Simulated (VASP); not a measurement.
```
Co
1.0
    2.48736     0.00000     0.00000
   -1.24368     2.15412     0.00000
    0.00000     0.00000     4.06329
Co
2
Direct
  0.66667   0.33333   0.25986
  0.33333   0.66667   0.74014
```

All values below come from r2SCAN meta-GGA, VASP's PBE PAW potentials (set 64) (plane waves; VASP). Numerical set-up: 400 eV cut-off, 15×15×8 Γ-centred mesh, first-order Methfessel-Paxton smearing of 0.10 eV, potentials Co.

Energy and stress use the plane-wave basis of the starting cell. The run has a spin-polarised start.

The ions, cell shape and volume are relaxed. Predict the relaxed structure.

```
Co
1.0
    2.46360     0.00000     0.00000
   -1.23180     2.13354     0.00000
    0.00000     0.00000     4.02605
Co
2
Direct
  0.66667   0.33333   0.25582
  0.33333   0.66667   0.74418
```
Space group P-3m1 (164), at a tolerance of 0.03 Å. The cell ends with 3.39 μB, on the sites 1.76 1.76 μB.

How do energy and volume change from the first to the last step?

The energy (σ→0) changes by -5.6 meV/atom and the volume by -2.8 %, in 7 ionic steps.

| step | E(σ→0) (eV) | max force (eV/Å) | pressure (GPa) | volume (Å³) |
|---|---|---|---|---|
| 1 | -26.4061 | 0.172 | -4.39 | 21.77 |
| 2 | -26.4118 | 0.194 | 4.06 | 20.84 |
| 3 | -26.4152 | 0.188 | 0.43 | 21.19 |
| 4 | -26.4171 | 0.027 | -0.05 | 21.19 |
| 5 | -26.4172 | 0.000 | -0.14 | 21.18 |
| 6 | -26.4172 | 0.003 | -0.12 | 21.18 |
| 7 | -26.4172 | 0.003 | 0.09 | 21.16 |

The structure comes from a computed database's Co entry (P-3m1); how it stands against other phases isn't given here. This run relaxes it. Symmetry was kept, so distortions that lower it aren't found.
